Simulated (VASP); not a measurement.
## BiIr2: structure and properties in VASP

Wanted: the relaxed cell of BiIr2 and its properties. The steps: rough relaxation of the start cell, full relaxation (vdW-DF-cx), density, ELF and potential (vdW-DF-cx), bands along the symmetry lines (vdW-DF-cx), total and projected DOS (vdW-DF-cx), volume scan with vdW-DF-cx, fit for vdW-DF-cx, zone-centre phonons (vdW-DF-cx), a single point (vdW-DF-cx), changed input and density of states (vdW-DF-cx), changed input. The cell is invented: it takes the structure of COD entry 9009054, PIr2 (space group 225 there), with some of its atoms replaced by other elements, volume scaled by an estimate. It may not be a known or stable phase.

Main program and level: VASP 6.6.1; vdW-DF-cx; plane waves and PAW (Bi_d, Ir); invented cell.

## 1. Starting point

Before any relaxation, the start is as follows. It takes space group Fm-3m (No. 225, cubic). The conventional cell has a = 5.787 Å, b = 5.787 Å, c = 5.787 Å, α = 90.00°, β = 90.00°, γ = 90.00°. Nearest to Bi lie 8 Ir at 2.51 Å. Nearest to Ir lie 4 Bi at 2.51 Å. It derives from PIr2. it takes the structure of COD entry 9009054, PIr2 (space group 225 there), with some of its atoms replaced by other elements, volume scaled by an estimate. Farther neighbours are not listed.

Coordinates:

```cif
data_structure
_symmetry_space_group_name_H-M 'Fm-3m'
_symmetry_Int_Tables_number 225
_cell_length_a 5.7868
_cell_length_b 5.7868
_cell_length_c 5.7868
_cell_angle_alpha 90.000
_cell_angle_beta 90.000
_cell_angle_gamma 90.000
_cell_volume 193.78
loop_
_atom_site_label
_atom_site_type_symbol
_atom_site_symmetry_multiplicity
_atom_site_Wyckoff_symbol
_atom_site_fract_x
_atom_site_fract_y
_atom_site_fract_z
_atom_site_occupancy
Bi1 Bi 4 a 0.00000 0.00000 0.00000 1
Ir1 Ir 8 c 0.25000 0.75000 0.75000 1
```

## 2. Rough relaxation of the start cell

The start is only an estimate, so a cheap relaxation brings it near a minimum before any careful run. vdW-DF-cx takes its exchange from the same plasmon model as its correlation. LUSE_VDW switches on a nonlocal correlation term for dispersion.

INCAR

```
SYSTEM = BiIr2
PREC = Normal
ENCUT = 400
EDIFF = 1E-05
NELM = 60
ISMEAR = 0
SIGMA = 0.05
LREAL = .FALSE.
ALGO = Fast
GGA = CX
AGGAC = 0
LUSE_VDW = .TRUE.
LASPH = .TRUE.
NBANDS = 22
LORBIT = 11
LWAVE = .FALSE.
LCHARG = .FALSE.
IBRION = 2
NSW = 40
ISIF = 3
EDIFFG = -0.04
```

POSCAR

```
BiIr2
1.0
    0.0000000000      2.8933960000      2.8933960000
    2.8933960000      0.0000000000      2.8933960000
    2.8933960000      2.8933960000      0.0000000000
Bi Ir
1 2
Direct
    0.0000000000      0.0000000000      0.0000000000
    0.2500000000      0.2500000000      0.2500000000
    0.7500000000      0.7500000000      0.7500000000
```

KPOINTS

```
Automatic mesh
0
Gamma
5 5 5
0 0 0
```

PAW data sets: Bi_d and Ir (PBE family, release 64).

On the command line:

```sh
mpirun -np 1 vasp_std
```

Output:

```text
[banner, memory and clock lines left out]
running    1 mpi-ranks, on    1 nodes
 distrk:  each k-point on    1 cores,    1 groups
 distr:  one band on    1 cores,    1 groups

 POSCAR found type information on POSCAR BiIr
 POSCAR found :  2 types and       3 ions
|                                                                             |
|               ----> ADVICE to this user running VASP <----                  |
|                                                                             |
|     You have switched on vdW-DFT.                                           |
|     This routine was written and supplied by Jiri Klimes. We recommend      |
|     that you carefully read and cite the following publications:            |
|       J. Klimes, D.R. Bowler, A. Michelides                                 |
|          J. Phys.: Cond Matt. 22 022201 (2010)                              |
|       J. Klimes, D.R. Bowler, A. Michelides                                 |
|          Phys. Rev. B. 83, 195131 (2011)                                    |
|     and references therein.                                                 |
|                                                                             |

|                                                                             |
|               ----> ADVICE to this user running VASP <----                  |
|                                                                             |
|     You enforced a specific xc type in the INCAR file but a different       |
|     [... a line on the potential file left out ...]
|     I HOPE YOU KNOW WHAT YOU ARE DOING!                                     |
|                                                                             |

 LDA part: xc-table for (Slater+PW92), standard interpolation
 POSCAR, INCAR and KPOINTS ok, starting setup
 FFT: planning ... GRIDC
 FFT: planning ... GRID_SOFT
 FFT: planning ... GRID
 WAVECAR not read
 entering main loop
       N       E                     dE             d eps       ncg     rms          rms(c)
DAV:   1     0.335298634199E+03    0.33530E+03   -0.13458E+04   448   0.151E+03
DAV:   2     0.134648090836E+02   -0.32183E+03   -0.30652E+03   440   0.460E+02
DAV:   3    -0.101637361106E+02   -0.23629E+02   -0.22954E+02   532   0.142E+02
DAV:   4    -0.107847707458E+02   -0.62103E+00   -0.61992E+00   538   0.236E+01
DAV:   5    -0.108091142070E+02   -0.24343E-01   -0.24342E-01   634   0.420E+00    0.209E+01
RMM:   6    -0.104258991852E+02    0.38322E+00   -0.49916E-01   440   0.666E+00    0.975E+00
RMM:   7    -0.103327166631E+02    0.93183E-01   -0.14941E-01   467   0.330E+00    0.332E+00
RMM:   8    -0.103227353938E+02    0.99813E-02   -0.23588E-02   541   0.120E+00    0.151E-01
RMM:   9    -0.103226483078E+02    0.87086E-04   -0.64151E-03   521   0.850E-01    0.150E-01
RMM:  10    -0.103227547959E+02   -0.10649E-03   -0.12050E-03   568   0.295E-01    0.354E-02
RMM:  11    -0.103227636537E+02   -0.88578E-05   -0.19493E-04   563   0.110E-01    0.289E-02
RMM:  12    -0.103227667461E+02   -0.30924E-05   -0.27964E-05   300   0.480E-02
   1 F= -.10322767E+02 E0= -.10319589E+02  d E =-.103228E+02
 curvature:   0.00 expect dE= 0.000E+00 dE for cont linesearch  0.000E+00
 trial: gam= 0.00000 g(F)=  0.528E-44 g(S)=  0.159E+02 ort = 0.000E+00 (trialstep = 0.100E+01)
 search vector abs. value=  0.159E+02
 bond charge predicted
       N       E                     dE             d eps       ncg     rms          rms(c)
DAV:   1    -0.159441411664E+03   -0.14912E+03   -0.57601E+03   446   0.114E+03    0.288E+02
RMM:   2    -0.263073140687E+02    0.13313E+03   -0.30609E+02   448   0.182E+02    0.119E+02
RMM:   3    -0.131037026129E+02    0.13204E+02   -0.94620E+01   479   0.877E+01    0.914E+01
RMM:   4    -0.671056831229E+01    0.63931E+01   -0.41548E+01   494   0.588E+01    0.359E+01
RMM:   5    -0.609891007398E+01    0.61166E+00   -0.81415E+00   453   0.277E+01    0.178E+01
RMM:   6    -0.613581863026E+01   -0.36909E-01   -0.11614E+00   476   0.697E+00    0.115E+01
RMM:   7    -0.611483398260E+01    0.20985E-01   -0.35879E-01   521   0.505E+00    0.150E+00
RMM:   8    -0.611896794976E+01   -0.41340E-02   -0.59125E-02   528   0.182E+00    0.466E-01
RMM:   9    -0.611940399646E+01   -0.43605E-03   -0.14260E-02   486   0.956E-01    0.275E-01
RMM:  10    -0.611966397964E+01   -0.25998E-03   -0.27754E-03   542   0.332E-01    0.211E-02
RMM:  11    -0.611976072241E+01   -0.96743E-04   -0.59369E-04   496   0.180E-01    0.399E-02
RMM:  12    -0.611976255715E+01   -0.18347E-05   -0.19337E-04   486   0.109E-01    0.159E-02
RMM:  13    -0.611976685055E+01   -0.42934E-05   -0.58814E-05   379   0.491E-02
   2 F= -.61197669E+01 E0= -.61126611E+01  d E =0.420300E+01
[...]
3 F= -.11855898E+02 E0= -.11851605E+02  d E =-.153313E+01
[...]
4 F= -.11936992E+02 E0= -.11932749E+02  d E =-.161423E+01
 curvature:  -0.13 expect dE=-0.659E-02 dE for cont linesearch -0.659E-02
 ZBRENT: interpolating
 opt :   0.2317  next Energy=   -11.946639 (dE=-0.162E+01)
 bond charge predicted
       N       E                     dE             d eps       ncg     rms          rms(c)
DAV:   1    -0.120295473768E+02   -0.92559E-01   -0.22772E+00   488   0.213E+01    0.189E+00
RMM:   2    -0.119527277496E+02    0.76820E-01   -0.17258E-01   470   0.477E+00    0.534E-01
RMM:   3    -0.119456072889E+02    0.71205E-02   -0.47018E-02   462   0.209E+00    0.174E-01
RMM:   4    -0.119453232354E+02    0.28405E-03   -0.91875E-03   501   0.843E-01    0.684E-02
RMM:   5    -0.119454222135E+02   -0.98978E-04   -0.12879E-03   504   0.336E-01    0.435E-02
RMM:   6    -0.119454609782E+02   -0.38765E-04   -0.35534E-04   482   0.154E-01    0.142E-02
RMM:   7    -0.119454643728E+02   -0.33946E-05   -0.60153E-05   407   0.752E-02
   5 F= -.11945464E+02 E0= -.11941255E+02  d E =-.162270E+01
 curvature:  -0.18 expect dE=-0.290E-09 dE for cont linesearch -0.290E-09
 trial: gam= 0.00000 g(F)=  0.299E-44 g(S)=  0.158E-08 ort =-0.158E-03 (trialstep = 0.846E+00)
 search vector abs. value=  0.168E-08
 reached required accuracy - stopping structural energy minimisation
```

It took 49 s on 1 MPI rank of AMD EPYC 9R14 (Zen 4), shared host; peak memory 0.2 GiB.

Lines that name or quote the potential files are left out of all logs, and their timing lines are given in words.

Parts of OUTCAR (step 2):

```text
ion  position               nearest neighbor table
   1  0.000  0.000  0.000-   2 2.51   3 2.51   3 2.51   3 2.51   3 2.51   2 2.51   2 2.51   2 2.51

  LATTYP: Found a face centered cubic cell.
 ALAT       =     5.7867920000

 Subroutine GETGRP returns: Found 48 space group operations
 (whereof 48 operations were pure point group operations)

The static configuration has the point symmetry O_h .

 Found     10 irreducible k-points:

   k-points           NKPTS =     10   k-points in BZ     NKDIM =     10   number of bands    NBANDS=     22

   dimension x,y,z NGX =    20 NGY =   20 NGZ =   20
   dimension x,y,z NGXF=    40 NGYF=   40 NGZF=   40

   ENCUT  =  400.0 eV  29.40 Ry    5.42 a.u.   6.67  6.67  6.67*2*pi/ulx,y,z

   NELECT =      33.0000    total number of electrons

 k-points in reciprocal lattice and weights: Automatic mesh
   0.00000000  0.00000000  0.00000000       0.008
   0.20000000  0.00000000  0.00000000       0.064
   0.40000000  0.00000000  0.00000000       0.064
   0.20000000  0.20000000  0.00000000       0.048
   0.40000000  0.20000000  0.00000000       0.192
  -0.40000000  0.20000000  0.00000000       0.192
  -0.20000000  0.20000000  0.00000000       0.096
   0.40000000  0.40000000  0.00000000       0.048
  -0.40000000  0.40000000  0.00000000       0.096
  -0.40000000  0.40000000  0.20000000       0.192

 average (electrostatic) potential at core
       1-102.5025       2 -49.4310       3 -49.4310

 E-fermi :   8.0214

 k-point     1 :       0.0000    0.0000    0.0000
  band No.  band energies     occupation
    ...
     10       4.3729      2.00000
     11       4.3729      2.00000
     12       7.7044      2.00000
     13       7.7044      2.00000
     14       7.7044      2.00000
     15       8.7393      0.00000
     16       8.8578      0.00000
     17       8.8578      0.00000
     18      13.0733      0.00000
     19      13.0733      0.00000
    ...

 k-point     2 :       0.2000    0.0000    0.0000
  band No.  band energies     occupation
    ...
     12       7.0639      2.00000
     13       7.3707      2.00000
     14       7.3707      2.00000
     15       8.0004      1.44746
     16       8.0004      1.44740
     17       9.1312      0.00000
     18       9.9217      0.00000
     19      12.5399      0.00000
     20      12.5400      0.00000
     21      14.2977      0.00000
    ...

 k-point     3 :       0.4000    0.0000    0.0000
  band No.  band energies     occupation
    ...
     13       6.6005      2.00000
     14       6.6005      2.00000
     15       6.6607      2.00000
     16       6.6607      2.00000
     17       6.9857      2.00000
     18      10.5687      0.00000
     19      12.3464      0.00000
     20      12.3464      0.00000
     21      15.3826      0.00000
     22      15.4816      0.00000

Total vdW correction in eV:      5.0129704

  Total       -0.0001807     -0.0001807     -0.0001807      0.0000000      0.0000000     -0.0000000
  in kB       -0.0049116     -0.0049116     -0.0049116      0.0000000      0.0000000     -0.0000000
  external PRESSURE =      -0.0049116 kB  Pullay stress =       0.0000000 kB

  energy-cutoff  :      400.00
  volume of cell :       58.95
      direct lattice vectors                 reciprocal lattice vectors
    -0.000000000  3.089067903  3.089067903    -0.161861123  0.161861123  0.161861123
     3.089067903 -0.000000000  3.089067903     0.161861123 -0.161861123  0.161861123
     3.089067903  3.089067903  0.000000000     0.161861123  0.161861123 -0.161861123

 POSITION                                       TOTAL-FORCE (eV/Angst)
 -----------------------------------------------------------------------------------
      0.00000      0.00000      0.00000         0.000000      0.000000      0.000000
      1.54453      1.54453      1.54453        -0.000000     -0.000000     -0.000000
      4.63360      4.63360      4.63360         0.000000      0.000000      0.000000
 -----------------------------------------------------------------------------------
    total drift:                               -0.000000     -0.000000      0.000000

  FREE ENERGIE OF THE ION-ELECTRON SYSTEM (eV)
  ---------------------------------------------------
  free  energy   TOTEN  =       -11.9454643728 eV

  energy  without entropy=      -11.9370462267  energy(sigma->0) =      -11.94125530

Total vdW correction in eV:      5.0129941

 reached required accuracy - stopping structural energy minimisation

 total charge
# of ion       s       p       d       tot
------------------------------------------
    1        1.360   1.599  10.113  13.073
    2        0.532   0.432   7.254   8.217
    3        0.532   0.432   7.254   8.217
--------------------------------------------------
tot          2.423   2.463  24.621  29.507

[... 3 further parts left out ...]
```

CONTCAR:

```
BiIr2
   1.00000000000000
    -0.0000000000000000    3.0890679031619905    3.0890679031619905
     3.0890679031619905   -0.0000000000000000    3.0890679031619905
     3.0890679031619905    3.0890679031619905    0.0000000000000000
  Bi              Ir
     1     2
Direct
     0.0000000000000000    0.0000000000000000    0.0000000000000000
     0.2500000000000000    0.2500000000000000    0.2500000000000000
     0.7500000000000000    0.7500000000000000    0.7500000000000000
```

This run has no spin polarisation. Its electron count is odd, so without a moment it is a metal by construction. The k-mesh is coarse for a metal. This relaxation is a rough one on cheap settings, only to bring the start near its minimum. The PAW data sets were made with PBE, which is usual practice but a small mismatch for other functionals. After so large a change of volume the plane waves of the start cell no longer fit, so the final stress carries a basis-set error. The run keeps the 48 symmetry operations of its start, so it cannot find a distortion of lower symmetry.

Relaxation path:

```csv
step,energy less that of the first step (eV),largest force (eV/Å),pressure (GPa),volume (Å³)
1,0.0000,0.0000,60.03,48.45
2,4.2030,0.0000,-21.55,104.46
3,-1.5331,0.0000,-8.43,62.17
4,-1.6142,0.0000,-2.79,59.93
5,-1.6227,0.0000,0.00,58.95
```

```csv
"conventional cell, symmetrised",before,after,change
a (Å),5.787,6.178,+6.8 %
b (Å),5.787,6.178,+6.8 %
c (Å),5.787,6.178,+6.8 %
volume (Å³/atom),16.15,19.65,+21.7 %
```

Final coordinates:

```xyz
3
Lattice="0.0000 3.0891 3.0891 3.0891 0.0000 3.0891 3.0891 3.0891 0.0000" Properties=species:S:1:pos:R:3 pbc="T T T"
Bi    0.0000    0.0000    0.0000
Ir    1.5445    1.5445    1.5445
Ir    4.6336    4.6336    4.6336
```

Numbers from this step:

```yaml
electrons: 33
bands: 22
irreducible_k_points: 10
symmetry_operations: 48
free_energy_toten: -11.95 eV
energy_at_zero_smearing: -11.94 eV
fermi_energy: 8.021 eV
pressure: -4.91e-4 GPa
metallic: yes
scf_cycles_over_all_ionic_steps: 53
```

It ends with forces that vanish by symmetry and a pressure of 0.00 GPa.

(Continued in part 2 of 6.)

[Lines on the potential files, build, host, timing and source positions are cut from VASP's logs without a mark.]

[Logs are printed without paths, hosts, clocks, repeated set-up lines and the standing remarks that a program may print on its own settings, such as how far it seeks lower states.]

[Hosts, paths, dates, database ids (printed as entryN), source tags and the programs' standing remarks are cut or masked in the printed files.]

[A measured line is paired with the nearest computed mode of its activity, which favours agreement.]

[In band tables of VASP the shares of atoms and orbitals are scaled to a sum of 1 inside the atoms' spheres.]
